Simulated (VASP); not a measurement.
Computed with PBE GGA, VASP's PBE PAW potentials (set 64) (plane waves; VASP).

The input files of a VASP run:

POSCAR:
```
Ge(SbTe2)2
1.0
  2.0835460000   1.2029360000  13.5650100000
 -2.0835460000   1.2029360000  13.5650100000
  0.0000000000  -2.4058730000  13.5650100000
Ge Sb Te
1 2 4
Cart
  0.0000000000   0.0000000000   0.0000000000
  0.0000000000  -0.0000004273  17.3889863190
 -0.0000000000  -0.0000005727  23.3060436810
  0.0000000000  -0.0000001327   5.4002304810
 -0.0000000000  -0.0000008673  35.2947995190
 -0.0000000000  -0.0000002898  11.7934196940
  0.0000000000  -0.0000007102  28.9016103060
```

INCAR:
```
# general
SYSTEM   =  Ge(SbTe2)2
PREC     =  Accurate
ENCUT    =  150
LREAL    =  .FALSE.   # projection in real space or not
LASPH    =  .TRUE.   # aspherical one-centre terms

# electronic loop
EDIFF    =  1E-6   # SCF stop (eV)
NELM     =  100
ALGO     =  Normal   # blocked Davidson
LMAXMIX  =  4   # l cut-off of mixed one-centre charges

# smearing
ISMEAR   =  -1
SIGMA    =  0.1   # width (eV)

# functional
GGA      =  PE

# ions
ISIF     =  2   # forces and stress, cell fixed

# output
LWAVE    =  .FALSE.
LCHARG   =  .FALSE.
```

KPOINTS:
```
Automatic mesh
0
Gamma
8 8 8
0.5 0.5 0.5
```

POTCAR, in this order: Ge_d Sb Te (PBE.64 set). Program: vasp_std.

What VASP printed:

OSZICAR:
```
       N       E                     dE             d eps       ncg     rms          rms(c)
DAV:   1     0.157845698597E+03    0.15785E+03   -0.10635E+04  3928   0.560E+02
DAV:   2     0.468365712623E+01   -0.15316E+03   -0.14877E+03  4264   0.159E+02
DAV:   3    -0.425844563037E+01   -0.89421E+01   -0.87906E+01  4040   0.380E+01
DAV:   4    -0.445848403773E+01   -0.20004E+00   -0.19852E+00  4164   0.545E+00
DAV:   5    -0.446333722640E+01   -0.48532E-02   -0.48369E-02  4040   0.741E-01    0.167E+01
DAV:   6    -0.130404965354E+01    0.31593E+01   -0.65035E+00  4124   0.155E+01    0.101E+01
DAV:   7    -0.929401792767E+00    0.37465E+00   -0.31226E+00  3668   0.997E+00    0.282E+00
DAV:   8    -0.905076315521E+00    0.24325E-01   -0.15332E-01  3884   0.218E+00    0.886E-01
DAV:   9    -0.886169314694E+00    0.18907E-01   -0.94415E-02  3724   0.158E+00    0.603E-01
DAV:  10    -0.886511346288E+00   -0.34203E-03   -0.60794E-03  4312   0.400E-01    0.219E-01
DAV:  11    -0.886446948204E+00    0.64398E-04   -0.12729E-03  4320   0.196E-01    0.485E-02
DAV:  12    -0.886429768648E+00    0.17180E-04   -0.29583E-04  4256   0.105E-01    0.256E-02
DAV:  13    -0.886439528248E+00   -0.97596E-05   -0.41711E-05  3852   0.337E-02    0.150E-02
DAV:  14    -0.886440808904E+00   -0.12807E-05   -0.58989E-06  3708   0.119E-02    0.442E-03
DAV:  15    -0.886441220665E+00   -0.41176E-06   -0.89589E-07  2312   0.532E-03
   1 F= -.88644122E+00 E0= -.87806371E+00  d E =-.167550E-01
```

**OUTCAR**
```
------------------------ aborting loop because EDIFF is reached ----------------------------------------
  FORCE on cell =-STRESS in cart. coord.  units (eV):
  Direction    XX          YY          ZZ          XY          YZ          ZX
  --------------------------------------------------------------------------------------
  Total     -148.4763868   -148.4765076   -150.0484776      0.0000000      0.0000037      0.0000000
  in kB    -1166.1404725  -1166.1414213  -1178.4877473      0.0000000      0.0000290      0.0000000
  external PRESSURE =   -1170.2565470 kB  Pullay stress =       0.0000000 kB
  volume of cell :      203.99
      direct lattice vectors                 reciprocal lattice vectors
     2.083546000  1.202936000 13.565010000     0.239975503  0.138549865  0.024573029
    -2.083546000  1.202936000 13.565010000    -0.239975503  0.138549865  0.024573029
     0.000000000 -2.405873000 13.565010000     0.000000000 -0.277099730  0.024573018
 POSITION                                       TOTAL-FORCE (eV/Angst)
 -----------------------------------------------------------------------------------
      0.00000      0.00000      0.00000         0.000000      0.000000     -0.000000
      0.00000     -0.00000     17.38899         0.000000      0.000000     -1.343742
      0.00000     -0.00000     23.30604         0.000000     -0.000000      1.343742
      0.00000     -0.00000      5.40023         0.000000     -0.000000      1.183659
      0.00000     -0.00000     35.29480         0.000000      0.000000     -1.183659
      0.00000     -0.00000     11.79342         0.000000     -0.000000      0.600033
      0.00000     -0.00000     28.90161         0.000000      0.000000     -0.600033
 -----------------------------------------------------------------------------------
    total drift:                                0.000000      0.000000     -0.000000
  FREE ENERGIE OF THE ION-ELECTRON SYSTEM (eV)
  ---------------------------------------------------
  free  energy   TOTEN  =        -0.8864412207 eV

  energy  without entropy=       -0.8696861994  energy(sigma->0) =       -0.87806371
```
(Selected blocks of OUTCAR.)

The cut-off of 150 eV is far too low for these potentials, above all for the Ge 3d states. The total energy and forces are therefore unconverged, and the huge negative pressure is mostly Pulay stress, which pulls relaxed volumes low.

The structure was generated: GeSb2Te4 was put into an ordered model structure, which need not be its known phase. The cell was not relaxed at this level. The run is one of a series of settings (ENCUT = 150, KPOINTS 8×8×8 Γ-centred mesh shifted by (0.5, 0.5, 0.5) against the base run), some of them coarse on purpose.
